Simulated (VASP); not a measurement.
**A VASP study of MnS (Alabandite) (PBEsol + D3(BJ) + U): structure first, properties next**

What structure does MnS (Alabandite) take at this level, and what are its properties? The steps: magnetic order: ferromagnetic, magnetic order: antiferromagnetic, q = (0, 0, 1/2), magnetic order: antiferromagnetic, q = (1/2, 1/2, 0), the orders side by side, relaxing cell and atoms (PBEsol + D3(BJ) + U), second relaxation, density, ELF and potential (PBEsol + D3(BJ) + U), band structure (PBEsol + D3(BJ) + U), density of states (PBEsol + D3(BJ) + U), core-level energies (PBEsol + D3(BJ) + U), volume scan with PBEsol + D3(BJ) + U, fit for PBEsol + D3(BJ) + U, zone-centre phonons (PBEsol + D3(BJ) + U) and total energy, forces and stress (PBEsol + D3(BJ) + U), changed input. The start is a cell from a database of measured crystal structures.

Program: VASP 6.6.1. Level of theory: PBEsol with D3(BJ), DFT+U (Mn d 3 eV), spin-polarised from a ferromagnetic start (one magnetic atom a cell); plane waves and PAW (Mn_pv, S), in the first sound run; inputs show where later runs differ. Results are calculated unless marked as measured.

## Step 1: The starting structure

Symmetry: Fm-3m, No. 225, cubic system. The conventional cell has a = 5.224 Å, b = 5.224 Å, c = 5.224 Å, α = 90.00°, β = 90.00°, γ = 90.00°. Mn has 6 S at 2.61 Å nearest. S has 6 Mn at 2.61 Å nearest. Farther neighbours and most contacts between anions are not listed.

## Step 2: Magnetic order: ferromagnetic

The properties of a magnet depend on its order, so a few collinear patterns are compared first on the cell as listed, beginning with all moments parallel. PBEsol restores the gradient expansion of exchange and is tuned for the cells of solids. A dispersion term adds the long-range attraction that semilocal functionals lack. D3 with Becke-Johnson damping keeps a finite attraction at short range. A Hubbard U penalises fractional filling of the localised shell, which semilocal functionals favour.

File INCAR:

```
SYSTEM = MnS
PREC = Accurate
ENCUT = 400
EDIFF = 1E-06
NELM = 100
ISMEAR = 0
SIGMA = 0.05
LREAL = .FALSE.
ALGO = Normal
GGA = PS
IVDW = 12
NBANDS = 19
ISPIN = 2
MAGMOM = 4 0
LDAU = .TRUE.
LDAUTYPE = 2
LDAUL = 2 -1
LDAUU = 3 0
LDAUJ = 0 0
LDAUPRINT = 1
LASPH = .TRUE.
LMAXMIX = 4
LORBIT = 11
LWAVE = .FALSE.
LCHARG = .FALSE.
KPAR = 4
ISIF = 2
```

File POSCAR:

```
MnS
1.0
    0.0000000000      2.6118000000      2.6118000000
    2.6118000000      0.0000000000      2.6118000000
    2.6118000000      2.6118000000      0.0000000000
Mn S
1 1
Direct
    0.0000000000      0.0000000000      0.0000000000
    0.5000000000      0.5000000000      0.5000000000
```

File KPOINTS:

```
Automatic mesh
0
Gamma
7 7 7
0 0 0
```

Potentials, in the order of the species: Mn_pv and S (PBE family, release 64).

On the command line:

```sh
$ mpirun -np 4 vasp_std
```

Output:

```text
[banner, memory and clock lines left out]
running    4 mpi-ranks, on    1 nodes
 distrk:  each k-point on    1 cores,    4 groups
 distr:  one band on    1 cores,    1 groups

 POSCAR found type information on POSCAR MnS
 POSCAR found :  2 types and       2 ions
|                                                                             |
|               ----> ADVICE to this user running VASP <----                  |
|                                                                             |
|     You enforced a specific xc type in the INCAR file but a different       |
|     [... a line on the potential file left out ...]
|     I HOPE YOU KNOW WHAT YOU ARE DOING!                                     |
|                                                                             |

 LDA part: xc-table for (Slater+PW92), standard interpolation
 POSCAR, INCAR and KPOINTS ok, starting setup
 FFT: planning ... GRIDC
 FFT: planning ... GRID_SOFT
 FFT: planning ... GRID
 WAVECAR not read
 entering main loop
       N       E                     dE             d eps       ncg     rms          rms(c)
DAV:   1     0.133752681443E+03    0.13375E+03   -0.89837E+03  1536   0.853E+02
DAV:   2    -0.737944147188E+01   -0.14113E+03   -0.13324E+03  1630   0.262E+02
DAV:   3    -0.137128057285E+02   -0.63334E+01   -0.62808E+01  1776   0.618E+01
DAV:   4    -0.137859696750E+02   -0.73164E-01   -0.73127E-01  1667   0.685E+00
DAV:   5    -0.137871259203E+02   -0.11562E-02   -0.11562E-02  1691   0.897E-01    0.115E+01
DAV:   6    -0.137163481930E+02    0.70778E-01   -0.68222E+00  1661   0.291E+01    0.125E+01
DAV:   7    -0.139183833696E+02   -0.20204E+00   -0.63942E-01  1628   0.765E+00    0.696E+00
DAV:   8    -0.139397510844E+02   -0.21368E-01   -0.73104E-02  1669   0.254E+00    0.356E+00
DAV:   9    -0.139390174473E+02    0.73364E-03   -0.14312E-02  1728   0.129E+00    0.426E-01
DAV:  10    -0.139400560908E+02   -0.10386E-02   -0.35677E-03  1673   0.732E-01    0.213E-01
DAV:  11    -0.139401592472E+02   -0.10316E-03   -0.26046E-04  1694   0.129E-01    0.104E-01
DAV:  12    -0.139401707215E+02   -0.11474E-04   -0.39358E-05  1689   0.471E-02    0.663E-02
DAV:  13    -0.139401772249E+02   -0.65034E-05   -0.79321E-06  1718   0.234E-02    0.426E-02
DAV:  14    -0.139401821727E+02   -0.49478E-05   -0.53508E-06  1583   0.231E-02    0.805E-03
DAV:  15    -0.139401817760E+02    0.39667E-06   -0.73665E-07  1013   0.634E-03
   1 F= -.14642709E+02 E0= -.14642709E+02  d E =-.761098E-06  mag=     5.0000
```

Elapsed: 7 s, on 4 MPI ranks of Intel Xeon Platinum 8259CL at 2.50GHz (Skylake/Cascade Lake), shared host; peak memory 0.61 GiB.

The logs omit lines about the potential files and the build; timing stands in the text.

From OUTCAR (step 2):

```text
ion  position               nearest neighbor table
   1  0.000  0.000  0.000-   2 2.61   2 2.61   2 2.61   2 2.61   2 2.61   2 2.61
   2  0.500  0.500  0.500-   1 2.61   1 2.61   1 2.61   1 2.61   1 2.61   1 2.61

  LATTYP: Found a face centered cubic cell.
 ALAT       =     5.2236000000

 Subroutine GETGRP returns: Found 48 space group operations
 (whereof 48 operations were pure point group operations)

The static configuration has the point symmetry O_h .

 Found     20 irreducible k-points:

   k-points           NKPTS =     20   k-points in BZ     NKDIM =     20   number of bands    NBANDS=     19

   dimension x,y,z NGX =    24 NGY =   24 NGZ =   24
   dimension x,y,z NGXF=    48 NGYF=   48 NGZF=   48

   ENCUT  =  400.0 eV  29.40 Ry    5.42 a.u.   6.02  6.02  6.02*2*pi/ulx,y,z

   NELECT =      19.0000    total number of electrons

 k-points in reciprocal lattice and weights: Automatic mesh
   0.00000000  0.00000000  0.00000000       0.003
   0.14285714  0.00000000  0.00000000       0.023
   0.28571429  0.00000000  0.00000000       0.023
   0.42857143  0.00000000  0.00000000       0.023
   0.14285714  0.14285714  0.00000000       0.017
   0.28571429  0.14285714  0.00000000       0.070
   0.42857143  0.14285714  0.00000000       0.070
  -0.42857143  0.14285714  0.00000000       0.070
  -0.28571429  0.14285714  0.00000000       0.070
[...]
-0.42857143  0.42857143  0.14285714       0.070
  -0.28571429  0.42857143  0.14285714       0.070

atom =   1  type =  1  l = 2

 onsite density matrix

spin component  1

  0.9290 -0.0000  0.0000  0.0000  0.0000
 -0.0000  0.9290  0.0000  0.0000  0.0000
  0.0000  0.0000  0.9510  0.0000 -0.0000
  0.0000  0.0000  0.0000  0.9290  0.0000
  0.0000  0.0000 -0.0000  0.0000  0.9510

spin component  2

  0.0169 -0.0000 -0.0000  0.0000 -0.0000
 -0.0000  0.0169 -0.0000  0.0000 -0.0000
 -0.0000 -0.0000  0.0840  0.0000  0.0000
  0.0000  0.0000  0.0000  0.0169 -0.0000
 -0.0000 -0.0000  0.0000 -0.0000  0.0840

 occupancies and eigenvectors

  o =  0.0169  v =  0.0000  0.0000  0.0000  0.0000  0.0000  1.0000  0.0035  0.0000 -0.0043  0.0000      0.0000  0.0000  0.0000  0.0000  0.0000  0.0000  0.0000  0.0000  0.0000  0.0000
  o =  0.0169  v =  0.0000  0.0000  0.0000  0.0000  0.0000  0.0036 -0.9997 -0.0000  0.0238 -0.0000      0.0000  0.0000  0.0000  0.0000  0.0000  0.0000  0.0000  0.0000  0.0000  0.0000
  o =  0.0169  v =  0.0000  0.0000  0.0000  0.0000  0.0000  0.0042  0.0239  0.0000  0.9997  0.0000      0.0000  0.0000  0.0000  0.0000  0.0000  0.0000  0.0000  0.0000  0.0000  0.0000
  o =  0.0840  v =  0.0000  0.0000  0.0000  0.0000  0.0000  0.0000 -0.0000 -0.7070  0.0000  0.7072      0.0000  0.0000  0.0000  0.0000  0.0000  0.0000  0.0000  0.0000  0.0000  0.0000
  o =  0.0840  v =  0.0000  0.0000  0.0000  0.0000  0.0000 -0.0000 -0.0000  0.7072 -0.0000  0.7070      0.0000  0.0000  0.0000  0.0000  0.0000  0.0000  0.0000  0.0000  0.0000  0.0000
  o =  0.9290  v =  1.0000  0.0000  0.0000  0.0000  0.0000  0.0000  0.0000  0.0000  0.0000  0.0000      0.0000  0.0000  0.0000  0.0000  0.0000  0.0000  0.0000  0.0000  0.0000  0.0000
  o =  0.9290  v =  0.0000  0.1679 -0.0000  0.9858 -0.0000  0.0000  0.0000  0.0000  0.0000  0.0000      0.0000  0.0000  0.0000  0.0000  0.0000  0.0000  0.0000  0.0000  0.0000  0.0000
  o =  0.9290  v =  0.0000  0.9858  0.0000 -0.1679  0.0000  0.0000  0.0000  0.0000  0.0000  0.0000      0.0000  0.0000  0.0000  0.0000  0.0000  0.0000  0.0000  0.0000  0.0000  0.0000
  o =  0.9510  v =  0.0000  0.0000  0.0221 -0.0000 -0.9998  0.0000  0.0000  0.0000  0.0000  0.0000      0.0000  0.0000  0.0000  0.0000  0.0000  0.0000  0.0000  0.0000  0.0000  0.0000
  o =  0.9510  v =  0.0000 -0.0000  0.9998  0.0000  0.0221  0.0000  0.0000  0.0000  0.0000  0.0000      0.0000  0.0000  0.0000  0.0000  0.0000  0.0000  0.0000  0.0000  0.0000  0.0000

 average (electrostatic) potential at core
       1 -68.5411       2 -85.0729

 E-fermi :   6.4371

 spin component 1
 k-point     1 :       0.0000    0.0000    0.0000
  band No.  band energies     occupation
    ...
      8       1.7767      1.00000
      9       1.7767      1.00000
     10       4.7757      1.00000
     11       4.7757      1.00000
     12       4.7757      1.00000
     13       8.0565      0.00000
     14      14.7579      0.00000
     15      14.7579      0.00000
     16      14.7579      0.00000
     17      16.8190      0.00000
    ...

 k-point     2 :       0.1429    0.0000    0.0000
  band No.  band energies     occupation
    ...
      8       1.8410      1.00000
      9       1.8410      1.00000
     10       3.7118      1.00000
     11       5.1112      1.00000
     12       5.1112      1.00000
     13       9.2063      0.00000
     14      13.5273      0.00000
     15      14.5564      0.00000
     16      14.5564      0.00000
     17      16.2078      0.00000
    ...

 k-point     3 :       0.2857    0.0000    0.0000
  band No.  band energies     occupation
    ...
      8       2.0164      1.00000
      9       2.0164      1.00000
     10       2.8636      1.00000
     11       5.7705      1.00000
     12       5.7705      1.00000
     13       9.8246      0.00000
     14      13.0427      0.00000
     15      13.0427      0.00000
     16      13.5057      0.00000
     17      16.9453      0.00000
    ...

 k-point     4 :       0.4286    0.0000    0.0000
  band No.  band energies     occupation
    ...
      8       2.1644      1.00000
      9       2.1644      1.00000
     10       2.7629      1.00000
     11       6.2816      0.99999
     12       6.2816      0.99999
     13       9.2689      0.00000
     14      11.9124      0.00000
     15      11.9125      0.00000
     16      14.6745      0.00000
     17      17.9516      0.00000
    ...

 k-point     5 :       0.1429    0.1429    0.0000
  band No.  band energies     occupation
    ...
      8       1.7576      1.00000
      9       1.8158      1.00000
     10       4.3282      1.00000
     11       4.6107      1.00000
     12       4.6107      1.00000
     13       9.7524      0.00000
     14      13.3904      0.00000
     15      13.7854      0.00000
     16      14.7665      0.00000
     17      14.7665      0.00000
    ...

 k-point     6 :       0.2857    0.1429    0.0000
  band No.  band energies     occupation
    ...
      8       1.8711      1.00000
      9       2.0238      1.00000
     10       3.2262      1.00000
     11       4.7612      1.00000
     12       5.2968      1.00000
     13      10.6358      0.00000
     14      12.0147      0.00000
     15      12.9563      0.00000
     16      14.3780      0.00000
     17      15.7475      0.00000
    ...

 Edisp (eV)   -0.70253

  Total      -1.07066    -1.07066    -1.07066     0.00000     0.00000    -0.00000
  in kB     -48.14054   -48.14054   -48.14054     0.00000     0.00000    -0.00000
  external pressure =      -48.14 kB  Pullay stress =        0.00 kB

  energy-cutoff  :      400.00
  volume of cell :       35.63
      direct lattice vectors                 reciprocal lattice vectors
     0.000000000  2.611800000  2.611800000    -0.191438854  0.191438854  0.191438854
     2.611800000  0.000000000  2.611800000     0.191438854 -0.191438854  0.191438854
     2.611800000  2.611800000  0.000000000     0.191438854  0.191438854 -0.191438854

 POSITION                                       TOTAL-FORCE (eV/Angst)
 -----------------------------------------------------------------------------------
      0.00000      0.00000      0.00000         0.000000      0.000000      0.000000
      2.61180      2.61180      2.61180        -0.000000     -0.000000     -0.000000
 -----------------------------------------------------------------------------------
    total drift:                                0.000000     -0.000000     -0.000000

  FREE ENERGIE OF THE ION-ELECTRON SYSTEM (eV)
  ---------------------------------------------------
  free  energy   TOTEN  =       -14.6427094252 eV

  energy  without entropy=      -14.6427086641  energy(sigma->0) =      -14.64270904

 total charge
# of ion       s       p       d       tot
------------------------------------------
    1        0.221   6.172   4.890  11.282
    2        1.316   2.424   0.000   3.740
--------------------------------------------------
tot          1.537   8.596   4.890  15.023

 magnetization (x)
# of ion       s       p       d       tot
------------------------------------------
    1        0.048   0.039   4.461   4.548
    2        0.021   0.077   0.000   0.098
--------------------------------------------------
tot          0.069   0.115   4.461   4.646

[... 6 further parts left out ...]
```

The gap is read on the k-mesh alone, so it is an upper bound where the band edges lie off the mesh. Direct gaps are counted within one spin. The valence top and the conduction bottom belong to opposite spins. The PAW data sets were made with PBE, which is usual practice but a small mismatch for other functionals. At this level the cell is under a tension of 4.8 GPa, so at these settings it is away from equilibrium.

Numbers from this step:

```
SCF cycles                                        : 15
electrons                                         : 19
bands                                             : 19
irreducible k-points                              : 20
symmetry operations                               : 48
free energy (TOTEN)                               : -14.64 eV
Fermi energy                                      : 6.437 eV
pressure                                          : -4.814 GPa
moment of the cell, from the last line of the log : 5 μB
metallic                                          : no
valence top at k                                  : -0.2857, 0.1429, 0
conduction bottom at k                            : 0.4286, 0.4286, 0
least direct gap on the k-mesh, within one spin   : 2.891 eV
gap on the k-mesh                                 : 0.2685 eV
```

Spin moment in the PAW sphere by atom:

```tsv
atom	spin moment in the PAW sphere (μB)
Mn1	4.55
S2	0.10
```

The run ends ferromagnetic with a largest moment of 4.55 μB, and the mesh shows a gap of 0.27 eV.

(Continued in part 2 of 12.)

[Lines on the potential files, build, host, timing and source positions are cut from VASP's logs without a mark.]

[Logs are printed without paths, hosts, clocks, repeated set-up lines and the standing remarks that a program may print on its own settings, such as how far it seeks lower states.]

[Hosts, paths, dates, database ids (printed as entryN), source tags and the programs' standing remarks are cut or masked in the printed files.]

[A measured line is paired with the nearest computed mode of its activity, which favours agreement.]

[In band tables of VASP the shares of atoms and orbitals are scaled to a sum of 1 inside the atoms' spheres.]
